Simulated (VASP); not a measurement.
Computed with r2SCAN meta-GGA, VASP's PBE PAW potentials (set 64) (plane waves; VASP).

VASP input:

INCAR:
```
SYSTEM  =  PbO2
PREC  =  Accurate; ENCUT  =  520; LREAL  =  .FALSE.
LASPH  =  .TRUE.
EDIFF  =  1E-7; NELM  =  100; ALGO  =  Normal
LMAXMIX  =  4; LMIXTAU  =  .TRUE.
ISMEAR  =  0; SIGMA  =  0.05
METAGGA  =  R2SCAN
IBRION  =  2; NSW  =  30; ISIF  =  4
EDIFFG  =  -0.01
LWAVE  =  .FALSE.; LCHARG  =  .FALSE.
```

### POSCAR
```
PbO2
1
    5.0398693544     0.0000000000     0.0000000000
    0.0000000000     5.0398693544     0.0000000000
    0.0000000000     0.0000000000     3.4486892935
Pb O
2 4
Direct
  0.0000000000   0.0000000000   0.0000000000
  0.5000000000   0.5000000000   0.5000000000
  0.3072705156   0.3072705156   0.0000000000
  0.8072705156   0.1927294844   0.5000000000
  0.1927294844   0.8072705156   0.5000000000
  0.6927294844   0.6927294844   1.0000000000
```

KPOINTS:
```
Automatic mesh
0
G
 5 5 7
0 0 0
```

POTCAR, in this order: Pb_d O (PBE.64 set). Program: vasp_std.

Output of the run:

### OSZICAR
```
       N       E                     dE             d eps       ncg     rms          rms(c)
DAV:   1     0.573183778459E+03    0.57318E+03   -0.26809E+04  1488   0.205E+03
DAV:   2    -0.682591359179E+02   -0.64144E+03   -0.61888E+03  1663   0.555E+02
DAV:   3    -0.159902697785E+03   -0.91644E+02   -0.89939E+02  1932   0.231E+02
DAV:   4    -0.163305898385E+03   -0.34032E+01   -0.33919E+01  1804   0.494E+01
DAV:   5    -0.163450422862E+03   -0.14452E+00   -0.14449E+00  2065   0.945E+00    0.125E+01
DAV:   6    -0.146071925096E+03    0.17378E+02   -0.19577E+01  2236   0.729E+01    0.415E+00
DAV:   7    -0.141071054634E+03    0.50009E+01   -0.23999E+00  1669   0.116E+01    0.265E+00
DAV:   8    -0.148196512191E+03   -0.71255E+01   -0.20039E+00  1804   0.112E+01    0.146E+00
DAV:   9    -0.142131991367E+03    0.60645E+01   -0.75093E-01  1488   0.748E+00    0.609E-01
DAV:  10    -0.142285239225E+03   -0.15325E+00   -0.31202E-01  1692   0.433E+00    0.331E-01
DAV:  11    -0.142234011188E+03    0.51228E-01   -0.20158E-01  1590   0.435E+00    0.196E-01
DAV:  12    -0.142158377526E+03    0.75634E-01   -0.24830E-02  2268   0.198E+00    0.650E-02
DAV:  13    -0.142230165579E+03   -0.71788E-01   -0.30844E-02  1572   0.151E+00    0.719E-02
DAV:  14    -0.142234284176E+03   -0.41186E-02   -0.14733E-03  2002   0.435E-01    0.332E-02
DAV:  15    -0.142233673141E+03    0.61104E-03   -0.23372E-04  1844   0.168E-01    0.216E-02
DAV:  16    -0.142235433279E+03   -0.17601E-02   -0.50615E-04  1600   0.223E-01    0.782E-03
DAV:  17    -0.142235691429E+03   -0.25815E-03   -0.10586E-04  1649   0.983E-02    0.573E-03
DAV:  18    -0.142235689114E+03    0.23147E-05   -0.23660E-06  2041   0.128E-02    0.493E-03
DAV:  19    -0.142235691369E+03   -0.22543E-05   -0.62742E-07  1705   0.845E-03    0.449E-03
DAV:  20    -0.142235688903E+03    0.24653E-05   -0.60968E-06  2096   0.295E-02    0.156E-03
DAV:  21    -0.142235690615E+03   -0.17116E-05   -0.86983E-07  1739   0.991E-03    0.181E-03
DAV:  22    -0.142235690522E+03    0.93034E-07   -0.41808E-08  1199   0.323E-03
   1 F= -.14223569E+03 E0= -.14223563E+03  d E =-.142236E+03
       N       E                     dE             d eps       ncg     rms          rms(c)
DAV:   1    -0.142242064139E+03   -0.63735E-02   -0.69856E-01  1488   0.625E+00    0.420E-01
DAV:   2    -0.142239785004E+03    0.22791E-02   -0.29979E-02  1857   0.158E+00    0.259E-01
DAV:   3    -0.142238068275E+03    0.17167E-02   -0.35921E-03  2160   0.746E-01    0.530E-02
DAV:   4    -0.142238301417E+03   -0.23314E-03   -0.87416E-04  1999   0.283E-01    0.225E-02
DAV:   5    -0.142238169025E+03    0.13239E-03   -0.34075E-04  1530   0.196E-01    0.140E-02
DAV:   6    -0.142238419387E+03   -0.25036E-03   -0.15416E-04  1502   0.134E-01    0.517E-03
DAV:   7    -0.142238440692E+03   -0.21305E-04   -0.32121E-05  1586   0.513E-02    0.309E-03
DAV:   8    -0.142238449167E+03   -0.84750E-05   -0.11156E-05  1579   0.355E-02    0.788E-04
DAV:   9    -0.142238455528E+03   -0.63610E-05   -0.22731E-06  1698   0.142E-02    0.576E-04
DAV:  10    -0.142238455545E+03   -0.17716E-07   -0.11835E-07  1143   0.381E-03
   2 F= -.14223846E+03 E0= -.14223840E+03  d E =-.276502E-02
       N       E                     dE             d eps       ncg     rms          rms(c)
DAV:   1    -0.142243786258E+03   -0.53307E-02   -0.82971E-01  1488   0.681E+00    0.459E-01
DAV:   2    -0.142241046795E+03    0.27395E-02   -0.35571E-02  1850   0.172E+00    0.283E-01
DAV:   3    -0.142238992322E+03    0.20545E-02   -0.42568E-03  2129   0.812E-01    0.581E-02
DAV:   4    -0.142239272097E+03   -0.27978E-03   -0.10521E-03  1982   0.310E-01    0.244E-02
DAV:   5    -0.142239093550E+03    0.17855E-03   -0.42636E-04  1544   0.219E-01    0.150E-02
DAV:   6    -0.142239421165E+03   -0.32761E-03   -0.18888E-04  1516   0.148E-01    0.565E-03
DAV:   7    -0.142239444558E+03   -0.23393E-04   -0.36394E-05  1565   0.540E-02    0.336E-03
DAV:   8    -0.142239453685E+03   -0.91271E-05   -0.12850E-05  1628   0.382E-02    0.859E-04
DAV:   9    -0.142239461246E+03   -0.75614E-05   -0.27343E-06  1656   0.156E-02    0.615E-04
DAV:  10    -0.142239461283E+03   -0.36811E-07   -0.14322E-07  1151   0.419E-03
   3 F= -.14223946E+03 E0= -.14223940E+03  d E =-.377076E-02
       N       E                     dE             d eps       ncg     rms          rms(c)
DAV:   1    -0.142239471118E+03   -0.98713E-05   -0.15411E-03  1488   0.294E-01    0.199E-02
DAV:   2    -0.142239465878E+03    0.52395E-05   -0.66010E-05  1857   0.749E-02    0.122E-02
DAV:   3    -0.142239462042E+03    0.38359E-05   -0.78487E-06  2115   0.351E-02    0.253E-03
DAV:   4    -0.142239462438E+03   -0.39612E-06   -0.19298E-06  2019   0.129E-02    0.106E-03
DAV:   5    -0.142239462181E+03    0.25752E-06   -0.79820E-07  1558   0.929E-03    0.641E-04
DAV:   6    -0.142239462733E+03   -0.55238E-06   -0.32413E-07  1338   0.603E-03    0.241E-04
DAV:   7    -0.142239462769E+03   -0.36085E-07   -0.48301E-08  1010   0.203E-03
   4 F= -.14223946E+03 E0= -.14223940E+03  d E =-.377225E-02
       N       E                     dE             d eps       ncg     rms          rms(c)
DAV:   1    -0.142239607896E+03   -0.14516E-03   -0.36792E-02  1496   0.137E+00    0.765E-02
DAV:   2    -0.142239578223E+03    0.29673E-04   -0.99522E-04  2278   0.296E-01    0.466E-02
DAV:   3    -0.142239546698E+03    0.31524E-04   -0.69874E-05  2111   0.954E-02    0.131E-02
DAV:   4    -0.142239540219E+03    0.64792E-05   -0.38069E-05  1699   0.624E-02    0.256E-03
DAV:   5    -0.142239558214E+03   -0.17995E-04   -0.13666E-05  1530   0.340E-02    0.160E-03
DAV:   6    -0.142239559602E+03   -0.13872E-05   -0.14605E-06  1628   0.940E-03    0.819E-04
DAV:   7    -0.142239559714E+03   -0.11214E-06   -0.22237E-07  1078   0.423E-03    0.186E-04
DAV:   8    -0.142239559798E+03   -0.84563E-07   -0.57031E-08  1101   0.253E-03
   5 F= -.14223956E+03 E0= -.14223950E+03  d E =-.970290E-04
```

### OUTCAR
```
------------------------ aborting loop because EDIFF is reached ----------------------------------------
  FORCE on cell =-STRESS in cart. coord.  units (eV):
  Direction    XX          YY          ZZ          XY          YZ          ZX
  --------------------------------------------------------------------------------------
  Total       -1.9442639     -1.9442639     -1.9649011      0.0000000      0.0000000      0.0000000
  in kB      -35.5609353    -35.5609353    -35.9383928      0.0000000      0.0000000      0.0000000
  external PRESSURE =     -35.6867544 kB  Pullay stress =       0.0000000 kB
  volume of cell :       87.60
      direct lattice vectors                 reciprocal lattice vectors
     5.061478116 -0.000000000  0.000000000     0.197570745  0.000000000  0.000000000
    -0.000000000  5.061478116  0.000000000     0.000000000  0.197570745  0.000000000
     0.000000000  0.000000000  3.419305454     0.000000000  0.000000000  0.292457054
 POSITION                                       TOTAL-FORCE (eV/Angst)
 -----------------------------------------------------------------------------------
      5.06148     -0.00000      0.00000        -0.000000     -0.000000      0.000000
      2.53074      2.53074      1.70965        -0.000000     -0.000000      0.000000
      1.55902      1.55902      3.41931        -0.004025     -0.004025      0.000000
      4.08976      0.97172      1.70965        -0.004025      0.004025      0.000000
      0.97172      4.08976      1.70965         0.004025     -0.004025      0.000000
      3.50246      3.50246      0.00000         0.004025      0.004025      0.000000
 -----------------------------------------------------------------------------------
    total drift:                                0.000000      0.000000     -0.000000
  FREE ENERGIE OF THE ION-ELECTRON SYSTEM (eV)
  ---------------------------------------------------
  free  energy   TOTEN  =      -142.2395597983 eV

  energy  without entropy=     -142.2394431372  energy(sigma->0) =     -142.23950147

 reached required accuracy - stopping structural energy minimisation
```
(Selected blocks of OUTCAR.)

### CONTCAR
```
PbO2
   1.00000000000000
     5.0614781162742846   -0.0000000000000000    0.0000000000000000
    -0.0000000000000000    5.0614781162742846    0.0000000000000000
     0.0000000000000000    0.0000000000000000    3.4193054544914885
  Pb              O
     2     4
Direct
     1.0000000000000000    0.0000000000000000    0.0000000000000000
     0.5000000000000000    0.5000000000000000    0.5000000000000000
     0.3080166390466900    0.3080166390466900    1.0000000000000000
     0.8080166390466901    0.1919833609533100    0.5000000000000000
     0.1919833609533100    0.8080166390466901    0.5000000000000000
     0.6919833609533099    0.6919833609533099    0.0000000000000000
```

OUTCAR:
```
 val. band max:        3.3889573270   @ k =   0.0000   0.0000   0.1429

 cond. band min:       3.5129382028   @ k =   0.0000   0.0000   0.0000


 Fermi energy:         3.4592580258

 k-point     1 :       0.0000    0.0000    0.0000
  band No.  band energies     occupation
      1     -15.5194      2.00000
      2     -15.4033      2.00000
      3     -13.9452      2.00000
      4     -13.9452      2.00000
      5     -12.4700      2.00000
      6     -12.2733      2.00000
      7     -12.2733      2.00000
      8     -12.2724      2.00000
      9     -12.0832      2.00000
     10     -12.0018      2.00000
     11     -11.9554      2.00000
     12     -11.9203      2.00000
     13     -11.9203      2.00000
     14     -10.0946      2.00000
     15      -4.4830      2.00000
     16       0.2609      2.00000
     17       0.2770      2.00000
     18       0.2770      2.00000
     19       1.4205      2.00000
     20       1.5308      2.00000
     21       1.7581      2.00000
     22       2.8748      2.00000
     23       2.8748      2.00000
     24       2.9004      2.00000
     25       2.9004      2.00000
     26       2.9168      2.00000
     27       3.5129      0.12894
     28       7.9600      0.00000
     29       9.9252      0.00000
     30       9.9252      0.00000
     31      13.5737      0.00000

 k-point     2 :       0.2000    0.0000    0.0000
  band No.  band energies     occupation
      1     -15.4288      2.00000
      2     -15.3439      2.00000
      3     -14.1724      2.00000
      4     -14.1100      2.00000
      5     -12.2693      2.00000
      6     -12.2690      2.00000
      7     -12.2311      2.00000
      8     -12.2120      2.00000
      9     -12.0686      2.00000
     10     -11.9659      2.00000
     11     -11.9272      2.00000
     12     -11.9255      2.00000
     13     -11.9252      2.00000
     14     -10.2548      2.00000
     15      -4.2317      2.00000
     16      -0.8016      2.00000
     17       0.3933      2.00000
...
```

Unless said otherwise, spin-orbit coupling is left out, though it shifts the bands of the heavy elements here.

The compound is PbO2 in the rutile structure. This cell is one point of a volume scan, at 1.03 of the reference volume. Symmetry was kept, so distortions that lower it aren't found.
